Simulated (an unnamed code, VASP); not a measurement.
# Cross-check of Ge9H5 (Ge wire along [110], 36 atoms a period, H-terminated) between VASP and the unnamed code

Aim: how closely do two programs agree when they are given the same cell, functional and k mesh? Of the first pair: The structure shown is the start of the unnamed-code relaxation below; VASP solves that cell, so the two are compared at the walk's first step.

Calculated with the unnamed code; plane waves, with VASP 6.6.1 beside it; PBE.

## 1. Set-up

The cell holds 56 atoms: 20 H and 36 Ge. Its edges and angles: a = 24.441 Å, b = 23.603 Å, c = 4.241 Å, α = 90.0°, β = 90.0°, γ = 90.0°. Vacuum lies along a and b. The structure's axis is c.

## 2. The unnamed code: relaxation, PBE

The unnamed code runs on its PAW soft_1 files.

The two programs are compared at the cell with which this relaxation starts, whose forces are those of its first step.

Contents of input.yaml:

```yaml
crystal:
  lattice:
    - [24.441, 0.0, 0.0]
    - [0.0, 23.603, 0.0]
    - [0.0, 0.0, 4.2414554586]
  atoms:
    - { symbol: H, position: [0.201400841, 0.681728738, 0.0] }
    - { symbol: H, position: [0.20135496, 0.404444394, 0.0] }
    - { symbol: Ge, position: [0.237941962, 0.458488973, 0.0] }
    - { symbol: Ge, position: [0.412116867, 0.370977569, 0.0] }
    - { symbol: Ge, position: [0.41226202, 0.714850528, 0.0] }
    - { symbol: H, position: [0.434640791, 0.85323182, 0.0] }
    - { symbol: H, position: [0.447792426, 0.146512218, 0.0] }
    - { symbol: Ge, position: [0.470950398, 0.284961956, 0.0] }
    - { symbol: Ge, position: [0.470887079, 0.456995881, 0.0] }
    - { symbol: Ge, position: [0.646053245, 0.371012697, 0.0] }
    - { symbol: Ge, position: [0.644983453, 0.713379172, 0.0] }
    - { symbol: H, position: [0.682075633, 0.146281088, 0.0] }
    - { symbol: Ge, position: [0.703316961, 0.284825125, 0.0] }
    - { symbol: Ge, position: [0.704749843, 0.457028357, 0.0] }
    - { symbol: H, position: [0.258455985, 0.284807781, 0.202643877] }
    - { symbol: H, position: [0.858896639, 0.542978739, 0.201906194] }
    - { symbol: H, position: [0.141103361, 0.542978739, 0.298093806] }
    - { symbol: H, position: [0.741544015, 0.284807781, 0.297356123] }
    - { symbol: Ge, position: [0.296683039, 0.284825125, 0.5] }
    - { symbol: Ge, position: [0.295102156, 0.62884562, 0.5] }
    - { symbol: Ge, position: [0.295250157, 0.457028357, 0.5] }
    - { symbol: H, position: [0.317924367, 0.146281088, 0.5] }
    - { symbol: H, position: [0.318190285, 0.767337349, 0.5] }
    - { symbol: Ge, position: [0.354795176, 0.200078398, 0.5] }
    - { symbol: Ge, position: [0.353946755, 0.371012697, 0.5] }
    - { symbol: Ge, position: [0.353802828, 0.543015027, 0.5] }
    - { symbol: Ge, position: [0.355016547, 0.713379172, 0.5] }
    - { symbol: Ge, position: [0.529049602, 0.284961956, 0.5] }
    - { symbol: Ge, position: [0.529099451, 0.629006414, 0.5] }
    - { symbol: Ge, position: [0.529112921, 0.456995881, 0.5] }
    - { symbol: Ge, position: [0.52825362, 0.799558159, 0.5] }
    - { symbol: H, position: [0.552207574, 0.146512218, 0.5] }
    - { symbol: H, position: [0.565359209, 0.85323182, 0.5] }
    - { symbol: Ge, position: [0.588900003, 0.200379653, 0.5] }
    - { symbol: Ge, position: [0.587883133, 0.370977569, 0.5] }
    - { symbol: Ge, position: [0.588034605, 0.543030241, 0.5] }
    - { symbol: Ge, position: [0.58773798, 0.714850528, 0.5] }
    - { symbol: Ge, position: [0.762123237, 0.627604199, 0.5] }
    - { symbol: Ge, position: [0.762058038, 0.458488973, 0.5] }
    - { symbol: H, position: [0.798599159, 0.681728738, 0.5] }
    - { symbol: H, position: [0.79864504, 0.404444394, 0.5] }
    - { symbol: Ge, position: [0.820783373, 0.5430202, 0.5] }
    - { symbol: H, position: [0.141103361, 0.542978739, 0.701906194] }
    - { symbol: H, position: [0.741544015, 0.284807781, 0.702643877] }
    - { symbol: H, position: [0.258455985, 0.284807781, 0.797356123] }
    - { symbol: H, position: [0.858896639, 0.542978739, 0.798093806] }
    - { symbol: Ge, position: [0.179216627, 0.5430202, 0.0] }
    - { symbol: Ge, position: [0.237876763, 0.627604199, 0.0] }
    - { symbol: Ge, position: [0.411099997, 0.200379653, 0.0] }
    - { symbol: Ge, position: [0.411965395, 0.543030241, 0.0] }
    - { symbol: Ge, position: [0.470900549, 0.629006414, 0.0] }
    - { symbol: Ge, position: [0.47174638, 0.799558159, 0.0] }
    - { symbol: Ge, position: [0.645204824, 0.200078398, 0.0] }
    - { symbol: Ge, position: [0.646197172, 0.543015027, 0.0] }
    - { symbol: H, position: [0.681809715, 0.767337349, 0.0] }
    - { symbol: Ge, position: [0.704897844, 0.62884562, 0.0] }
kpoints:
  mp_grid: { grid: [1, 1, 15] }
  band_path: { path: ["Γ", Z], npoints: 90 }
scf:
  occupations: { method: fermi_dirac, width: 0.05 }
hamiltonian:
  xc: pbe
  pseudopotentials: { kind: paw, paw: { folder: soft_1 } }
relax:
  max_steps: 40
  f_tol: 0.02
output:
  stress: true
```

Launch:

```
dft run input.yaml --threads 16 --pin off --max-ram 61440MiB --backend cuda --events-out ev --progress --plain --runs-dir out --max-vram 78GiB
```

Numbers of over 12 decimals in the logs are rounded to 6 here.

Output:

```text
Warning: output.stress: scf.convergence.dr2_threshold = 1e-7 eV (the SCF's general default) is looser than the 5.6e-9 eV advised for a printed stress (1e-10 eV for each atom of the cell: 56). What an SCF threshold leaves in a stress goes as its square root, and in the free energy as the threshold itself, and one threshold admits the most on a small cell: [figures from the program's tests cut] Every solve of this run answers to scf.convergence.dr2_threshold,  [...]
Engine: dft, aarch64-unknown-linux-gnu
Pseudopotentials: kind: paw
Pseudopotential: H, paw, valence charge 1, recommended cutoff 420 eV (normal), soft_1/H.paw
Pseudopotential: Ge, paw, valence charge 14, recommended cutoff 420 eV (normal), soft_1/Ge.paw
Functional definition: PBE
  parameter kappa = 0.804
  parameter beta = 0.066725
  exchange = pbe_x(kappa = kappa, mu = beta*pi^2/3)
  correlation = pbe_c(beta = beta)
[...]
Crystal: 56 atoms, lattice volume = 2446.815 Å³
Basis set: ecut = 420 eV, 47681 PW (Γ), exchange–correlation on 360×320×60 points (8 copies of the dense FFT grid, shifted against one another)
Bands: 318, of which v1, the nominal top of the filled ones, is band 262 counted from 1 (261 counted from 0)
Symmetry: 4 space group operations
Space group: Pma2 (ITA 28), of the structure as read, at distance tolerance 1.3e-4 Å
k-points: 8 of 15
Non-local potential: H, projectors of the file, l = 0: 2, l = 1: 1
Non-local potential: Ge, projectors of the file, l = 0: 2, l = 1: 2, l = 2: 3, l = 3: 1
PAW form: soft (Blöchl's): semilocal exchange-correlation on the pseudo side does not see the compensation charge
PAW one-centre angular grid: H, 110 points (default); XC on 64 Gauss nodes
PAW one-centre angular grid: Ge, 590 points (default); XC on 64 Gauss nodes
Initial density: superposition of atomic densities (neutral atoms: chi_scale 0, normalization atom)
Initial wavefunctions: pseudopotential atomic-orbital guess
[...]
Functional: x = pbe(κ = 0.804, μ = 0.219515), c = pbe(β = 0.066725)
SCF iter   1: F=—  HF=-154936.689655 eV  |F-HF|=—  |Δ(HF+E_count)|=         —  Δρ=3.20e-2  dr2=2.12e1  ethr=3.10e-3  ⟨swp⟩=6.0  Hψ=9401  notcnv=0  defer=123
preconditioner: auto → Resta (q_TF=auto, 2.110 Å⁻¹)  ε∞=1.6  [insulator: Δε(μ)=0.719 eV  Ē_g=21.713 eV  σ=0.050 eV  W_gap=1.00  n_scr=404 (ndim 8)  ℏωp=17.2 eV  f_vac=0.538  D(μ)=0.00/eV (n_scr^D=0)  ε∞_Penn≈1.6  vacuum switching on, ρ_ref=3.4e-2 e/Å³]
SCF iter   2: F=—  HF=-154932.616394 eV  |F-HF|=—  |Δ(HF+E_count)|=    4.07e0  Δρ=1.44e-2  dr2=5.86e0  ethr=3.10e-3  ⟨swp⟩=2.4  Hψ=3381  notcnv=0  defer=370
[...]
SCF iter  11: F=-154931.536719 eV  HF=-154931.536722 eV  |F-HF|=3.30e-6  |Δ(HF+E_count)|=   3.59e-6  Δρ=9.54e-6  dr2=6.06e-6  ethr=1.91e-9  ⟨swp⟩=4.0  Hψ=6883  notcnv=0
SCF 1 converged in 11 iterations: F = -154931.536719 eV  dr2 = 6.06e-6
  greatest PAW one-centre occupation: 0.998 electrons in one spin orbital (limit 2), on the Ge atom at site 41 (counted from 0), in its partial waves of l = 2
relax step   1: F+E_penalty+E_count = -154931.53671866 eV  Δ(F+E_penalty+E_count) = +0.000e0 eV  max|allowed force component| = 3.942e-1 eV/Å  Δτ_max = 0.0000 Å  (11 SCF iters, dr2 threshold 1.00e-5 eV, accepted)
[...]
relax step   2: F+E_penalty+E_count = -154931.62485864 eV  Δ(F+E_penalty+E_count) = -8.814e-2 eV  max|allowed force component| = 1.382e-1 eV/Å  Δτ_max = 0.0982 Å  (8 SCF iters, dr2 threshold 9.71e-6 eV, accepted)
[...]
relax step   3: F+E_penalty+E_count = -154931.63749290 eV  Δ(F+E_penalty+E_count) = -1.263e-2 eV  max|allowed force component| = 2.321e-2 eV/Å  Δτ_max = 0.0202 Å  (7 SCF iters, dr2 threshold 1.19e-6 eV, accepted)
[...]
relax step   4: F+E_penalty+E_count = -154931.63801943 eV  Δ(F+E_penalty+E_count) = -5.265e-4 eV  max|allowed force component| = 3.483e-3 eV/Å  Δτ_max = 0.0132 Å  (7 SCF iters, accepted)
[...]
SCF converged after 7 iterations
[...]
--- Relaxed structure (4 steps of the walk, 4 accepted, 0 SCFs on fresh bases) ---
  F+E_penalty+E_count = -154931.63801943 eV   max|allowed force component| = 3.483e-3 eV/Å
  atoms:
    - { symbol: H, position: [0.204432, 0.681653, 0] }
    - { symbol: H, position: [0.203837, 0.404919, 0] }
    - { symbol: Ge, position: [0.241027, 0.458558, 0] }
    - { symbol: Ge, position: [0.412602, 0.370968, 0] }
    - { symbol: Ge, position: [0.412778, 0.714814, 0] }
    - { symbol: H, position: [0.435323, 0.853121, 0] }
    - { symbol: H, position: [0.448522, 0.146556, 0] }
    - { symbol: Ge, position: [0.471682, 0.285008, 0] }
    - { symbol: Ge, position: [0.471602, 0.456931, 0] }
    - { symbol: Ge, position: [0.644158, 0.371021, 0] }
    - { symbol: Ge, position: [0.642972, 0.713293, 0] }
    - { symbol: H, position: [0.680254, 0.146436, 0] }
    - { symbol: Ge, position: [0.701407, 0.284744, 0] }
    - { symbol: Ge, position: [0.703114, 0.456936, 0] }
    - { symbol: H, position: [0.260709, 0.284609, 0.209177] }
    - { symbol: H, position: [0.855421, 0.543181, 0.208613] }
    - { symbol: H, position: [0.144579, 0.543181, 0.291387] }
    - { symbol: H, position: [0.739291, 0.284609, 0.290823] }
    - { symbol: Ge, position: [0.298593, 0.284744, 0.5] }
    - { symbol: Ge, position: [0.296929, 0.628827, 0.5] }
    - { symbol: Ge, position: [0.296886, 0.456936, 0.5] }
    - { symbol: H, position: [0.319746, 0.146436, 0.5] }
    - { symbol: H, position: [0.320054, 0.767192, 0.5] }
    - { symbol: Ge, position: [0.356912, 0.200061, 0.5] }
    - { symbol: Ge, position: [0.355842, 0.371021, 0.5] }
    - { symbol: Ge, position: [0.355723, 0.542912, 0.5] }
    - { symbol: Ge, position: [0.357028, 0.713293, 0.5] }
    - { symbol: Ge, position: [0.528318, 0.285008, 0.5] }
    - { symbol: Ge, position: [0.528399, 0.628960, 0.5] }
    - { symbol: Ge, position: [0.528398, 0.456931, 0.5] }
    - { symbol: Ge, position: [0.527501, 0.799443, 0.5] }
    - { symbol: H, position: [0.551478, 0.146556, 0.5] }
    - { symbol: H, position: [0.564677, 0.853121, 0.5] }
    - { symbol: Ge, position: [0.588276, 0.200385, 0.5] }
    - { symbol: Ge, position: [0.587398, 0.370968, 0.5] }
    - { symbol: Ge, position: [0.587519, 0.542955, 0.5] }
    - { symbol: Ge, position: [0.587222, 0.714814, 0.5] }
[...]
- { symbol: H, position: [0.795568, 0.681653, 0.5] }
    - { symbol: H, position: [0.796163, 0.404919, 0.5] }
[...]
- { symbol: H, position: [0.144579, 0.543181, 0.708613] }
    - { symbol: H, position: [0.739291, 0.284609, 0.709177] }
    - { symbol: H, position: [0.260709, 0.284609, 0.790823] }
    - { symbol: H, position: [0.855421, 0.543181, 0.791387] }
[...]
- { symbol: Ge, position: [0.241181, 0.627692, 0] }
    - { symbol: Ge, position: [0.411724, 0.200385, 0] }
    - { symbol: Ge, position: [0.412481, 0.542955, 0] }
    - { symbol: Ge, position: [0.471601, 0.628960, 0] }
    - { symbol: Ge, position: [0.472499, 0.799443, 0] }
    - { symbol: Ge, position: [0.643088, 0.200061, 0] }
    - { symbol: Ge, position: [0.644277, 0.542912, 0] }
    - { symbol: H, position: [0.679946, 0.767192, 0] }
    - { symbol: Ge, position: [0.703071, 0.628827, 0] }
```

The job ended after 29 s (1 × NVIDIA GB200 (shared by up to 2 runs) with 16 threads of Arm Neoverse V2, shared host; peak memory 2.3 GiB).

## 3. VASP: single point, PBE, start cell, pair 1

The same cell, functional, mesh and smearing now go to VASP, with its own data sets.

Lines of VASP's logs that name or quote its potential files are left out.

Contents of INCAR:

```
SYSTEM = Ge9H5
PREC = Accurate
ENCUT = 410
EDIFF = 1E-06
NELM = 120
ISMEAR = -1
SIGMA = 0.05
LREAL = Auto
ALGO = Normal
GGA = PE
NBANDS = 304
LORBIT = 11
LWAVE = .FALSE.
LCHARG = .FALSE.
ISIF = 2
LASPH = .TRUE.
GGA_COMPAT = .FALSE.
EFERMI = MIDGAP
KPAR = 8
```

Contents of POSCAR:

```
Ge9H5
1.0
   24.4410000000      0.0000000000      0.0000000000
    0.0000000000     23.6030000000      0.0000000000
    0.0000000000      0.0000000000      4.2414554586
H Ge
20 36
Direct
    0.2014008428      0.6817287209      0.0000000319
    0.2013549773      0.4044443927      0.0000000319
    0.4346408085      0.8532318349      0.0000000319
    0.4477924389      0.1465122230      0.0000000319
    0.6820756516      0.1462811083      0.0000000319
    0.2584559961      0.2848077787      0.2026439410
    0.8588966491      0.5429787315      0.2019062226
    0.1411033509      0.5429787315      0.2980938412
    0.7415440039      0.2848077787      0.2973561228
    0.3179243484      0.1462811083      0.5000000319
    0.3181902950      0.7673373300      0.5000000319
    0.5522075611      0.1465122230      0.5000000319
    0.5653591915      0.8532318349      0.5000000319
    0.7985991572      0.6817287209      0.5000000319
    0.7986450227      0.4044443927      0.5000000319
    0.1411033509      0.5429787315      0.7019062226
    0.7415440039      0.2848077787      0.7026439411
    0.2584559961      0.2848077787      0.7973561228
    0.8588966491      0.5429787315      0.7980938412
    0.6818097050      0.7673373300      0.0000000319
    0.2379419418      0.4584889633      0.0000000319
    0.4121168528      0.3709775876      0.0000000319
    0.4122620187      0.7148505275      0.0000000319
    0.4709504112      0.2849619540      0.0000000319
    0.4708870750      0.4569958904      0.0000000319
    0.6460532302      0.3710127102      0.0000000319
    0.6449834704      0.7133791891      0.0000000319
    0.7033169674      0.2848251070      0.0000000319
    0.7047498466      0.4570283439      0.0000000319
    0.2966830326      0.2848251070      0.5000000319
    0.2951021644      0.6288456128      0.5000000319
    0.2952501534      0.4570283439      0.5000000319
    0.3547951802      0.2000783799      0.5000000319
    0.3539467698      0.3710127102      0.5000000319
    0.3538028313      0.5430150405      0.5000000319
    0.3550165296      0.7133791891      0.5000000319
    0.5290495888      0.2849619540      0.5000000319
    0.5290994640      0.6290063975      0.5000000319
    0.5291129250      0.4569958904      0.5000000319
    0.5282536312      0.7995581494      0.5000000319
    0.5889000041      0.2003796551      0.5000000319
    0.5878831472      0.3709775876      0.5000000319
    0.5880346140      0.5430302504      0.5000000319
    0.5877379813      0.7148505275      0.5000000319
    0.7621232355      0.6276042029      0.5000000319
    0.7620580582      0.4584889633      0.5000000319
    0.8207833558      0.5430202093      0.5000000319
    0.1792166442      0.5430202093      0.0000000319
    0.2378767645      0.6276042029      0.0000000319
    0.4110999959      0.2003796551      0.0000000319
    0.4119653860      0.5430302504      0.0000000319
    0.4709005360      0.6290063975      0.0000000319
    0.4717463688      0.7995581494      0.0000000319
    0.6452048198      0.2000783799      0.0000000319
    0.6461971687      0.5430150405      0.0000000319
    0.7048978356      0.6288456128      0.0000000319
```

Contents of KPOINTS:

```
Automatic mesh
0
Gamma
1 1 15
0 0 0
```

The projector-augmented-wave data sets are H and Ge_d (PBE family, release 64).

Launch:

```
mpirun -np 8 vasp_std
```

Output:

```text
[banner, memory and clock lines left out]
running    8 mpi-ranks, on    1 nodes
[...]
|                                                                             |
|           W    W    AA    RRRRR   N    N  II  N    N   GGGG   !!!           |
|           W    W   A  A   R    R  NN   N  II  NN   N  G    G  !!!           |
|           W    W  A    A  R    R  N N  N  II  N N  N  G       !!!           |
|           W WW W  AAAAAA  RRRRR   N  N N  II  N  N N  G  GGG   !            |
|           WW  WW  A    A  R   R   N   NN  II  N   NN  G    G                |
|           W    W  A    A  R    R  N    N  II  N    N   GGGG   !!!           |
|                                                                             |
|     For optimal performance we recommend to set                             |
|       NCORE = 2 up to number-of-cores-per-socket                            |
|     NCORE specifies how many cores store one orbital (NPAR=cpu/NCORE).      |
|     This setting can greatly improve the performance of VASP for DFT.       |
|     The default, NCORE=1 might be grossly inefficient on modern             |
|     multi-core architectures or massively parallel machines. Do your        |
|     Unfortunately you need to use the default for GW and RPA                |
|     calculations (for HF NCORE is supported but not extensively tested      |
|     yet).                                                                   |
|                                                                             |

 LDA part: xc-table for (Slater+PW92), standard interpolation
 POSCAR, INCAR and KPOINTS ok, starting setup
[...]
entering main loop
       N       E                     dE             d eps       ncg     rms          rms(c)
DAV:   1     0.632307140275E+04    0.63231E+04   -0.22290E+05  5312   0.266E+03
DAV:   2     0.108081602013E+04   -0.52423E+04   -0.51120E+04  6120   0.645E+02
DAV:   3    -0.104279184243E+03   -0.11851E+04   -0.11438E+04  6624   0.234E+02
DAV:   4    -0.225365534462E+03   -0.12109E+03   -0.11966E+03  5608   0.813E+01
[...]
DAV:  27    -0.224808283546E+03   -0.24735E-05   -0.21291E-07  3296   0.306E-03    0.249E-04
DAV:  28    -0.224808284623E+03   -0.10770E-05   -0.74817E-08  3216   0.199E-03    0.144E-04
DAV:  29    -0.224808285371E+03   -0.74708E-06   -0.62552E-08  3136   0.131E-03
   1 F= -.22480829E+03 E0= -.22480826E+03  d E =-.561053E-04
```

Parts of OUTCAR (step 3):

```text
  Total       -9.3580717     -2.8513549    -28.2969147      0.0000000      0.0000000      0.0000000
  in kB       -6.1276770     -1.8670708    -18.5288549      0.0000000      0.0000000      0.0000000
  external PRESSURE =      -8.8412009 kB  Pullay stress =       0.0000000 kB

 POSITION                                       TOTAL-FORCE (eV/Angst)
 -----------------------------------------------------------------------------------
      4.92244     16.09084      0.00000         0.006550     -0.010168     -0.000000
      4.92132      9.54610      0.00000         0.004169      0.013592     -0.000000
     10.62306     20.13883      0.00000         0.010347     -0.001158     -0.000000
     10.94449      3.45813      0.00000        -0.012645      0.002847     -0.000000
     16.67061      3.45267      0.00000        -0.006251      0.007267     -0.000000
      6.31692      6.72232      0.85951         0.206847     -0.001002      0.333373
     20.99229     12.81593      0.85638        -0.203706      0.001009      0.332521
      3.44871     12.81593      1.26435         0.203706      0.001009     -0.332521
     18.12408      6.72232      1.26122        -0.206847     -0.001002     -0.333373
      7.77039      3.45267      2.12073         0.006251      0.007267     -0.000000
      7.77689     18.11146      2.12073         0.008615     -0.002929     -0.000000
     13.49651      3.45813      2.12073         0.012645      0.002847     -0.000000
     13.81794     20.13883      2.12073        -0.010347     -0.001158     -0.000000
     19.51856     16.09084      2.12073        -0.006550     -0.010168     -0.000000
[...]
-----------------------------------------------------------------------------------
    total drift:                               -0.000000     -0.002636     -0.001401

  FREE ENERGIE OF THE ION-ELECTRON SYSTEM (eV)
  ---------------------------------------------------
  free  energy   TOTEN  =      -224.8082853706 eV

  energy  without entropy=     -224.8082292653  energy(sigma->0) =     -224.80825732

[... 2 further parts left out ...]
```

## 4. Side by side

Known differences besides the potentials themselves: the cutoff is 420 eV in the unnamed code and 410 eV in VASP (PREC = Accurate, projectors in real space). Total energies have different zeros and are not compared.

Forces on 7 of the 56 atoms, those with the largest forces and the largest differences (eV/Å; atoms numbered as in POSCAR):

```csv
atom,"unnamed code x, y, z","VASP x, y, z"
H6,"0.195, -0.001, 0.318","0.207, -0.001, 0.333"
H17,"-0.195, -0.001, 0.318","-0.207, -0.001, 0.333"
H18,"0.195, -0.001, -0.318","0.207, -0.001, -0.333"
Ge28,"0.394, 0.000, 0.000","0.415, 0.000, 0.000"
Ge30,"-0.394, 0.000, 0.000","-0.415, 0.000, 0.000"
Ge47,"0.390, 0.000, 0.000","0.410, -0.001, 0.000"
Ge48,"-0.390, 0.000, 0.000","-0.410, -0.001, 0.000"
```

The forces differ by 8.8 meV/Å r.m.s., which is 6.4 % of the r.m.s. force of 0.137 eV/Å (both taken over all components).

## 5. The unnamed code: relaxation, PBE

This run makes the geometry at which the two programs are then compared.

The structure compared here is the end of the unnamed-code relaxation.

This is the run of step 2 again, met here at its other cell.

(Part 1 of 2 ends here.)

[Lines on the potential files, build, host, timing and source positions are cut from VASP's logs without a mark.]

[Logs are printed without paths, hosts, clocks, repeated set-up lines and the standing remarks that a program may print on its own settings, such as how far it seeks lower states.]

[Hosts, paths, dates, database ids (printed as entryN), source tags and the programs' standing remarks are cut or masked in the printed files.]

[VASP runs that did not converge can be left out without a line of their own.]
